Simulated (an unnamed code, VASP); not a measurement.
TlB in VASP and in the unnamed code

```
Tl B
1.0
     0.00000    2.73942    2.73942
     2.73942    0.00000    2.73942
     2.73942    2.73942    0.00000
Tl B
1 1
Direct
  0.25000 0.25000 0.25000
  0.00000 0.00000 0.00000
```

Change from the starting cell: species swapped into the SiGe type (F-43m, No. 216).

Alike in both runs: functional PBE; k mesh 18 × 18 × 18; occupations gaussian, width 0.1 eV; no spin polarisation.

The unnamed code relaxed the structure, and its values are those at the end. VASP's run is a single point on that final structure, the one shown.

|  | VASP | unnamed code |
| --- | --- | --- |
| version | VASP 6.6.1 | unnamed code |
| potentials or method | VASP PAW PBE potentials, release 64 (Tl_d, B) | scalar-relativistic, plane waves, PAW |
| plane-wave cutoff (eV) | 520 | 420 |
| valence electrons in the cell | 16 | 16 |

|  | VASP | unnamed code | unnamed code less VASP |
| --- | --- | --- | --- |
| gap on the k mesh at the Fermi level (eV) | none | none | - |
| pressure (GPa) | -0.1 | 0.0 | +0.07 |

A gap of «none» marks a metal or a gap that the smearing closes.

Spin-orbit coupling is left out, which matters for the levels of Tl.

Run times:

- unnamed code: 34 s of wall time on 1 thread of an Intel Xeon Platinum 8488C (Sapphire Rapids), started by `dft run input.yaml --threads 1 --pin off --max-ram 2048MiB --backend cpu --events-out ev --progress --plain --runs-dir out`.

Each time is that of a single run on a host shared with other jobs, which can slow it. The unnamed code's time covers its whole relaxation, of 3 steps. The unnamed code was a development build.
